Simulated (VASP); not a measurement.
```yaml
crystal:
  lattice:
    - [4.04766, 0.00000, 0.00000]
    - [0.00000, 4.04766, 0.00000]
    - [0.00000, 0.00000, 4.04766]
  atoms:
    - { symbol: Tl, position: [0.00000, 0.00000, 0.00000] }
    - { symbol: Br, position: [0.50000, 0.50000, 0.50000] }
```

Level of theory: Hartree-Fock, VASP's PBE PAW potentials (set 64) (plane waves; VASP). Run with 520 eV cut-off, 6×6×6 Γ-centred mesh, Gaussian smearing of 0.050 eV, potentials Tl_d Br.

**Question.** Give the stress tensor in GPa (positive for a compressed cell).

**Answer.** 
```
4.15  0.00  0.00
0.00  4.15  0.00
0.00  0.00  4.15
```
The pressure is its mean diagonal, 4.15 GPa.

The compound is TlBr in the CsCl type structure. It was relaxed first. The cell's shape comes from a PBE relaxation.
